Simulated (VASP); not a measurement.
Here is the system:

```
CELL_PARAMETERS angstrom
      4.20246     0.00000     0.00000
     -2.10123     3.63944     0.00000
      0.00000     0.00000    25.37809
ATOMIC_POSITIONS crystal
  Al 0.66667 0.33333 0.33099
  Al 0.33333 0.66667 0.46620
  Al 0.00000 0.00000 0.39859
  Al 0.00000 0.00000 0.60140
  Al 0.66667 0.33333 0.53380
  Al 0.33333 0.66667 0.66901
  Pt 0.33333 0.66667 0.36479
  Pt 0.00000 0.00000 0.50000
  Pt 0.66667 0.33333 0.63521
```

Calculation: PBE GGA, VASP's PBE PAW potentials (set 64) (plane waves; VASP). Numerical set-up: PREC = Normal, EDIFF = 1E-5, 400 eV cut-off, 8×8×1 Γ-centred mesh, first-order Methfessel-Paxton smearing of 0.10 eV, potentials Al Pt.

### Question
The ions are relaxed. Predict the relaxed structure.

### Answer

```
CELL_PARAMETERS angstrom
      4.20246     0.00000     0.00000
     -2.10123     3.63944     0.00000
      0.00000     0.00000    25.37809
ATOMIC_POSITIONS crystal
  Al 0.66667 0.33333 0.34275
  Al 0.33333 0.66667 0.46669
  Al 0.00000 0.00000 0.39811
  Al 0.00000 0.00000 0.60189
  Al 0.66667 0.33333 0.53331
  Al 0.33333 0.66667 0.65725
  Pt 0.33333 0.66667 0.36661
  Pt 0.00000 0.00000 0.50000
  Pt 0.66667 0.33333 0.63339
```

### Question
How much energy does the relaxation gain?

### Answer
The energy (σ→0) changes by -25.0 meV/atom, in 11 ionic steps.

The cell is a thin slab with vacuum, built from PtAl2 (fluorite): (111) face.
